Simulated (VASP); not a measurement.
# Excited state by fixed occupations: what a shortcut costs

The shortcut: fixed occupations from random orbitals. The error is the difference from a run with the tightest settings of the same material, so other plain settings of the shortcut have their share in it. Wanted: vertical excitation within 0.03 eV; triplet within 0.03 eV.

| Material | Functional | Vertical excitation: error (eV) | Triplet: error (eV) | Worst error over its tolerance |
|---|---|---|---|---|
| CHBrClF (molecule in box) | PBE | 0.002 | 0.001 | 0.073 |
| WO₃ (molecule in box) | PBE | 0.028 | 0.028 | 0.94 |
| H₂Te (molecule in box) | PBE | 0.015 | 0.014 | 0.51 |
| SiO (molecule in box) | BLYP | 0.014 | 0.012 | 0.48 |
| CBr₂ClF (molecule in box) | PBE | 0.003 | 0.002 | 0.097 |

All 5 shortcut inputs meet the tolerance here.

## A tuned input: WO₃ (molecule in box), excited state by fixed occupations

PBE, excited states by fixed occupations; PAW potentials O, W_sv (PBE set).

INCAR.step1:
```
ALGO = Normal
EDIFF = 1E-4
ENCUT = 360
GGA = PE
ISMEAR = 0
ISPIN = 2
ISYM = 0
LASPH = T
LCHARG = F
LMAXMIX = 4
LORBIT = 11
LREAL = F
LWAVE = T
MAGMOM = 4*0
NBANDS = 24
NELM = 200
NUPDOWN = 0
PREC = Accurate
SIGMA = 0.01
```

INCAR.step2:
```
ALGO = Damped
EDIFF = 1E-4
ENCUT = 360
FERDO = 15*1 1*0 1*1 7*0
FERWE = 16*1 8*0
GGA = PE
ISMEAR = -2
ISPIN = 2
ISTART = 1
ISYM = 0
LASPH = T
LCHARG = F
LDIAG = F
LMAXMIX = 4
LORBIT = 11
LREAL = F
LWAVE = F
MAGMOM = 4*0
NBANDS = 24
NELM = 300
PREC = Accurate
SIGMA = 0.01
TIME = 0.4
```

INCAR.step3, as INCAR.step2 but for:
```
- FERDO = 15*1 1*0 1*1 7*0
- FERWE = 16*1 8*0
+ FERDO = 15*1 9*0
+ FERWE = 17*1 7*0
```

KPOINTS:
```
k-points
0
Gamma
  1 1 1
```

POSCAR:
```
WO3
1.0
   11.4840000000      0.0000000000      0.0000000000
    0.0000000000     12.5450000000      0.0000000000
    0.0000000000      0.0000000000     13.2310000000
O W
3 1
Direct
    0.4506047600      0.5228062700      0.5994346700
    0.5646078400      0.4105286700      0.4491168700
    0.4353921600      0.5894713300      0.4005653300
    0.4393803400      0.4790510800      0.4769826200
```

Commands (each step's output is kept before the next begins):
```
cat potpaw_PBE.64/O/POTCAR potpaw_PBE.64/W_sv/POTCAR > POTCAR
cp INCAR.step1 INCAR
mpirun -np 4 vasp_gam > vasp.out
cp WAVECAR WAVECAR.0
cp INCAR.step2 INCAR
mpirun -np 4 vasp_gam > vasp.out
cp WAVECAR.0 WAVECAR
cp INCAR.step3 INCAR
mpirun -np 4 vasp_gam > vasp.out
```

Wall-clock times: PBE relaxation (4 runs, 3 to 5 atoms), 21 to 48 min each; BLYP relaxation (2 atoms), 28 min. They ran on 4 MPI ranks of various AMD EPYC and Intel Xeon processors. The times give a sense of scale, and aren't a controlled comparison. The hosts were shared with other jobs.
